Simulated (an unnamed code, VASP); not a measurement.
# Cross-check of InAsF2 (honeycomb InAs sheet capped with F on both sides) between VASP and the unnamed code, part 2 of 2

Wanted: the spread between two codes on one cell, functional and k mesh. Of the first pair: The structure shown is the start of the unnamed-code relaxation below; VASP solves that cell, so the two are compared at the walk's first step.

VASP 6.6.1 and the unnamed code.

So far. Step 4 (Differences): The forces differ by 119 meV/Å r.m.s., which is 38.4 % of the r.m.s. force of 0.309 eV/Å (both taken over all components). Where the cell holds vacuum, a pressure given here is an average over it and none of the material. Step 6 (unnamed code: relaxation, PBE): This is the run of step 2 again, met here at its other cell.

### Step 7. VASP: single point, PBE, cell relaxed in part, pair 2

Level of this step: PBE; plane waves and PAW (In_d, As, F) (VASP).

The same cell, functional, mesh and smearing now go to VASP, with its own data sets.

The input, INCAR:

```
SYSTEM = InAsF2
PREC = Accurate
ENCUT = 600
EDIFF = 1E-06
NELM = 120
ISMEAR = -1
SIGMA = 0.05
LREAL = .FALSE.
ALGO = Normal
GGA = PE
NBANDS = 22
LORBIT = 11
LWAVE = .FALSE.
LCHARG = .FALSE.
ISIF = 2
LASPH = .TRUE.
GGA_COMPAT = .FALSE.
EFERMI = MIDGAP
```

The input, POSCAR:

```
InAsF2
1.0
    4.6043388883     -0.0000002877      0.0000000000
   -2.3021691950      3.9874745888      0.0000000000
    0.0000000000      0.0000000000     17.3500000000
In As F
1 1 2
Direct
    0.3333333333      0.6666666667      0.5153693699
    0.6666666666      0.3333333334      0.4791475592
    0.3333333333      0.6666666667      0.6289840491
    0.6666666666      0.3333333334      0.3764990219
```

The input, KPOINTS:

```
Automatic mesh
0
Gamma
4 4 1
0 0 0
```

Potentials, in the order of the species: In_d, As and F (PBE family, release 64).

On the command line:

```console
mpirun -np 1 vasp_std
```

Numbers of over 12 decimals in the logs are rounded to 6 here.

The log of the run:

```text
[... set-up lines as in an earlier step ...]
 entering main loop
       N       E                     dE             d eps       ncg     rms          rms(c)
DAV:   1     0.330609907349E+03    0.33061E+03   -0.13304E+04   176   0.126E+03
DAV:   2     0.347462838728E+02   -0.29586E+03   -0.28211E+03   242   0.306E+02
DAV:   3    -0.161749335021E+02   -0.50921E+02   -0.50308E+02   200   0.144E+02
DAV:   4    -0.180463740491E+02   -0.18714E+01   -0.18685E+01   214   0.391E+01
[...]
DAV:  16    -0.157811872508E+02    0.25481E-04   -0.10780E-05   212   0.211E-02    0.799E-03
DAV:  17    -0.157811614869E+02    0.25764E-04   -0.87714E-06   198   0.212E-02    0.437E-03
DAV:  18    -0.157811619478E+02   -0.46086E-06   -0.29438E-06   180   0.120E-02
   1 F= -.15781162E+02 E0= -.15779405E+02  d E =-.351292E-02
```

From OUTCAR (step 7):

```text
  Total       -0.1259650     -0.1259650      0.5042178      0.0000000      0.0000000     -0.0000000
  in kB       -0.6335720     -0.6335720      2.5360868      0.0000000      0.0000000     -0.0000000
  external PRESSURE =       0.4229809 kB  Pullay stress =       0.0000000 kB

 POSITION                                       TOTAL-FORCE (eV/Angst)
 -----------------------------------------------------------------------------------
      0.00000      2.65832      8.94166         0.000000     -0.000000     -0.139347
      2.30217      1.32916      8.31321        -0.000000     -0.000000      0.172166
      0.00000      2.65832     10.91287         0.000000      0.000000      0.150104
      2.30217      1.32916      6.53226        -0.000000      0.000000     -0.182924
 -----------------------------------------------------------------------------------
    total drift:                                0.000002     -0.000001     -0.000085

  FREE ENERGIE OF THE ION-ELECTRON SYSTEM (eV)
  ---------------------------------------------------
  free  energy   TOTEN  =       -15.7811619478 eV

  energy  without entropy=      -15.7776490273  energy(sigma->0) =      -15.77940549

[... 1 part as in an earlier step ...]

[... 2 further parts left out ...]
[key lines of the parts left out:]
E-fermi :  -4.8756
```

### Step 8. Comparison

What differs besides the data sets and the points named for the pairs above, as far as they apply: the data sets hold 42 valence electrons in the unnamed code (on its default PAW (the set named soft_2) files) and 32 in VASP; the cutoff is 420 eV in the unnamed code and 600 eV in VASP; the unnamed code's pressure holds a Pulay correction, VASP's none. Total energies have different zeros and are not compared.

Both answers:

| quantity | unnamed code | VASP | difference |
| --- | --- | --- | --- |
| pressure (GPa) | -0.03 | 0.04 | -0.07 |
| gap on the k mesh (eV) | 0.300 | 0.294 | +0.006 |

Forces (eV/Å; atoms numbered as in POSCAR):

| atom | unnamed code x, y, z | VASP x, y, z |
| --- | --- | --- |
| In1 | 0.000, 0.000, -0.009 | 0.000, 0.000, -0.139 |
| As2 | 0.000, 0.000, -0.043 | 0.000, 0.000, 0.172 |
| F3 | 0.000, 0.000, 0.012 | 0.000, 0.000, 0.150 |
| F4 | 0.000, 0.000, 0.041 | 0.000, 0.000, -0.183 |

The forces differ by 105 meV/Å r.m.s., where the r.m.s. force is 0.018 eV/Å in the unnamed code and 0.094 eV/Å in VASP: the atoms lie near their places of rest in the unnamed code, so a percentage would say little (all taken over all components). A gap on the mesh is an upper bound, since the band edges may lie between its points. Where the cell holds vacuum, a pressure given here is an average over it and none of the material.

### Step 9. The unnamed code: relaxation, PBE

This run makes the geometry at which the two programs are then compared.

The structure compared here is the end of the unnamed-code relaxation.

The input, input.yaml:

```yaml
crystal:
  lattice:
    - [4.6043388883, -2.877e-07, 0.0]
    - [-2.302169195, 3.9874745888, 0.0]
    - [0.0, 0.0, 17.35]
  atoms:
    - { symbol: In, position: [0.3333333333, 0.6666666667, 0.5153693699] }
    - { symbol: As, position: [0.6666666667, 0.3333333333, 0.4791475592] }
    - { symbol: F, position: [0.3333333333, 0.6666666667, 0.6289840491] }
    - { symbol: F, position: [0.6666666667, 0.3333333333, 0.3764990219] }
kpoints:
  mp_grid: { grid: [6, 6, 1] }
scf:
  occupations: { method: fermi_dirac, width: 0.05 }
  max_iter: 100
hamiltonian:
  xc: pbe
relax:
  adjacent_minimum: "off"
  f_tol: 0.01
  max_steps: 60
  cell: { fix: [c, alpha, beta] }
```

On the command line:

```console
dft run input.yaml --threads 4 --pin off --max-ram 10240MiB --backend cpu --events-out ev --progress --plain --runs-dir out
```

The log of the run:

```text
[...]
Crystal: 4 atoms, lattice volume = 318.541 Å³
Basis set: ecut = 420 eV, 6255 PW (Γ), exchange–correlation on 64×64×240 points (8 copies of the dense FFT grid, shifted against one another)
Bands: 26, of which v1, the nominal top of the filled ones, is band 21 counted from 1 (20 counted from 0)
Symmetry: 6 space group operations
[...]
k-points: 7 of 36 (time reversal used)
[...]
--- Relaxed structure (4 steps of the walk, 4 accepted, 1 SCFs on fresh bases) ---
[...]
cell:  # Å, volume = 317.1970 Å³
    - [4.594618, -2.870894477877938e-7, 0]
    - [-2.297309, 3.979056, 0]
    - [0, 0, 17.35]
  atoms:
    - { symbol: In, position: [0.333333, 0.666667, 0.515532] }
    - { symbol: As, position: [0.666667, 0.333333, 0.478878] }
    - { symbol: F, position: [0.333333, 0.666667, 0.629175] }
    - { symbol: F, position: [0.666667, 0.333333, 0.376415] }
[key lines of the parts left out:]
SCF converged after 6 iterations
Free energy (F): -12070.158441 eV
Fermi energy:    -4.095206 eV
P = ⅓ Tr σ = -0.0016 GPa (-0.016 kbar)
```

Wall time 5.2 s (4 threads of Arm Neoverse V2, shared host); peak memory 0.58 GiB.

### Step 10. VASP: single point, PBE, cell relaxed in part, pair 3

The same cell, functional, mesh and smearing now go to VASP, with its own data sets.

INCAR is that of step 7.

The input, POSCAR:

```
InAsF2
1.0
    4.5946184261     -0.0000002871      0.0000000000
   -2.2973089644      3.9790564212      0.0000000000
    0.0000000000      0.0000000000     17.3500000000
In As F
1 1 2
Direct
    0.3333333333      0.6666666667      0.5155318845
    0.6666666666      0.3333333334      0.4788778662
    0.3333333333      0.6666666667      0.6291749545
    0.6666666666      0.3333333334      0.3764152949
```

The input, KPOINTS:

```
Automatic mesh
0
Gamma
6 6 1
0 0 0
```

On the command line:

```console
mpirun -np 1 vasp_std
```

The log of the run:

```text
[... set-up lines as in an earlier step ...]
 entering main loop
       N       E                     dE             d eps       ncg     rms          rms(c)
DAV:   1     0.325011482453E+03    0.32501E+03   -0.13434E+04   308   0.127E+03
DAV:   2     0.304294392582E+02   -0.29458E+03   -0.28160E+03   442   0.305E+02
DAV:   3    -0.163832006279E+02   -0.46813E+02   -0.46179E+02   374   0.140E+02
DAV:   4    -0.181116923036E+02   -0.17285E+01   -0.17252E+01   448   0.374E+01
[...]
DAV:  21    -0.158373314574E+02   -0.40156E-05   -0.35771E-07   250   0.303E-03    0.594E-04
DAV:  22    -0.158373326970E+02   -0.12397E-05   -0.10175E-07   244   0.247E-03    0.297E-04
DAV:  23    -0.158373331189E+02   -0.42183E-06   -0.58878E-08   232   0.125E-03
   1 F= -.15837333E+02 E0= -.15836730E+02  d E =-.120629E-02
```

Parts of OUTCAR (step 10):

```text
  Total       -0.0740212     -0.0740212      0.5522406     -0.0000000      0.0000000     -0.0000000
  in kB       -0.3738849     -0.3738849      2.7893942     -0.0000000      0.0000000     -0.0000000
  external PRESSURE =       0.6805415 kB  Pullay stress =       0.0000000 kB

 POSITION                                       TOTAL-FORCE (eV/Angst)
 -----------------------------------------------------------------------------------
      0.00000      2.65270      8.94448        -0.000000      0.000000     -0.128235
      2.29731      1.32635      8.30853        -0.000000      0.000000      0.220147
      0.00000      2.65270     10.91619         0.000000     -0.000000      0.136448
      2.29731      1.32635      6.53081        -0.000000     -0.000000     -0.228360
 -----------------------------------------------------------------------------------
    total drift:                                0.000002     -0.000001      0.000059

  FREE ENERGIE OF THE ION-ELECTRON SYSTEM (eV)
  ---------------------------------------------------
  free  energy   TOTEN  =       -15.8373331189 eV

  energy  without entropy=      -15.8361268309  energy(sigma->0) =      -15.83672997

[... 3 further parts left out ...]
[key lines of the parts left out:]
E-fermi :  -4.8678
```

### Step 11. Differences

What differs besides the data sets and the points named for the pairs above, as far as they apply: the data sets hold 42 valence electrons in the unnamed code (on its default PAW (the set named soft_2) files) and 32 in VASP. Total energies have different zeros and are not compared.

Both answers:

| quantity | unnamed code | VASP | difference |
| --- | --- | --- | --- |
| pressure (GPa) | 0.00 | 0.07 | -0.07 |
| gap on the k mesh (eV) | 0.340 | 0.334 | +0.006 |

Forces (eV/Å; atoms numbered as in POSCAR):

| atom | unnamed code x, y, z | VASP x, y, z |
| --- | --- | --- |
| In1 | 0.000, 0.000, 0.001 | 0.000, 0.000, -0.128 |
| As2 | 0.000, 0.000, -0.002 | 0.000, 0.000, 0.220 |
| F3 | 0.000, 0.000, -0.001 | 0.000, 0.000, 0.136 |
| F4 | 0.000, 0.000, 0.001 | 0.000, 0.000, -0.228 |

The forces differ by 107 meV/Å r.m.s., where the r.m.s. force is 0.001 eV/Å in the unnamed code and 0.106 eV/Å in VASP: the atoms lie near their places of rest in the unnamed code, so a percentage would say little (all taken over all components). A gap on the mesh is an upper bound, since the band edges may lie between its points. Where the cell holds vacuum, a pressure given here is an average over it and none of the material.

### Step 12. Outcome

| Item | Value |
| --- | --- |
| r.m.s. force difference (single point, PBE, start cell, pair 1) | 38 % of the r.m.s. force |
| r.m.s. force difference (single point, PBE, cell relaxed in part, pair 2) | 105 meV/Å |
| r.m.s. force difference (single point, PBE, cell relaxed in part, pair 3) | 107 meV/Å |

The r.m.s. force difference is 38 % of the r.m.s. force (single point, PBE, start cell, pair 1), beyond the 3 % picked in this series as the mark of a large difference. The data sets hold unlike numbers of valence electrons (42 in the unnamed code and 32 in VASP), so part of the differences may come from the potentials. Single point, PBE, start cell, pair 1, VASP with the data sets In_d, As_d and F: r.m.s. force difference goes from 119 to 62 meV/Å. What causes the difference of the single point, PBE, cell relaxed in part, pair 2 pair stays open here. What causes the difference of the single point, PBE, cell relaxed in part, pair 3 pair stays open here. 1 further pair of this series is not shown here. Such differences can come from data sets, numerical settings and the points named under the comparisons, not from the functional's error against experiment.

[Lines on the potential files, build, host, timing and source positions are cut from VASP's logs without a mark.]

[Logs are printed without paths, hosts, clocks, repeated set-up lines and the standing remarks that a program may print on its own settings, such as how far it seeks lower states.]

[Hosts, paths, dates, database ids (printed as entryN), source tags and the programs' standing remarks are cut or masked in the printed files.]

[VASP runs that did not converge can be left out without a line of their own.]
